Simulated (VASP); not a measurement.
VASP input:

**KPOINTS**
```
Automatic mesh
0
Gamma
6 6 3
0 0 0
```

INCAR:
```
# general
SYSTEM        = CdTe
PREC          = Accurate
ENCUT         = 300
LREAL         = F
LASPH         = T

# electronic loop
EDIFF         = 1E-6
NELM          = 100
ALGO          = Normal
LMAXMIX       = 4

# smearing
ISMEAR        = 0
SIGMA         = 0.01

# functional
GGA_COMPAT    = F

# spin
MAGMOM        = 12*0.0
LSORBIT       = T
LNONCOLLINEAR = T

# ions
ISIF          = 2

# output
LWAVE         = F
LCHARG        = F
LORBIT        = 11
```

File POSCAR:
```
CdTe
1
    4.6332700000     0.0000000000     0.0000000000
   -2.3166350000     4.0125300000     0.0000000000
    0.0000000000     0.0000000000     7.6024300000
Cd Te
2 2
Direct
  0.3333330000   0.6666670000   0.0003600000
  0.6666670000   0.3333330000   0.5003600000
  0.3333330000   0.6666670000   0.3746400000
  0.6666670000   0.3333330000   0.8746400000
```

POTCAR, in this order: Cd Te (LDA.64 set). Program: vasp_ncl.

Question: Write an equivalent input for the unnamed code.

Answer: One equivalent input (not run):
Unnamed-code input:
```yaml
crystal:
  lattice:
    - [4.6332700, 0.0000000, 0.0000000]
    - [-2.3166350, 4.0125300, 0.0000000]
    - [0.0000000, 0.0000000, 7.6024300]
  atoms:
    - { symbol: Cd, position: [0.3333330, 0.6666670, 0.0003600] }
    - { symbol: Cd, position: [0.6666670, 0.3333330, 0.5003600] }
    - { symbol: Te, position: [0.3333330, 0.6666670, 0.3746400] }
    - { symbol: Te, position: [0.6666670, 0.3333330, 0.8746400] }
kpoints:
  mp_grid: { grid: [6, 6, 3] }
hamiltonian:
  xc: lda
  pseudopotentials: { kind: paw }
magnetization: { noncollinear: true, spin_orbit: true }
scf:
  occupations: { method: gaussian, width: 0.01 }
  max_iter: 100
output: { forces: true, stress: true, eigenvalues: true }
```
What does not carry over: each code has its own PAW files, so the cut-off isn't converted (ENCUT is set for VASP's; basis.ecutwfc is left out, and the unnamed code then takes the one that its files recommend); the unnamed code stops its SCF on the density residual and VASP on the energy change (EDIFF); the unnamed code's lda is the Perdew-Wang form, while the LDA potentials of VASP carry Perdew-Zunger's.

The structure comes from a computed database's CdTe entry (P6_3mc); how it stands against other phases isn't given here. The cell was not relaxed at this level. The run is one of a series of settings (GGA_COMPAT = .FALSE., LNONCOLLINEAR = .TRUE., LSORBIT = .TRUE., MAGMOM = 0.0 0.0 0.0 0.0 0.0 0.0 0.0 0.0 0.0 0.0 0.0 0.0, program vasp_ncl against the base run), some of them coarse on purpose.
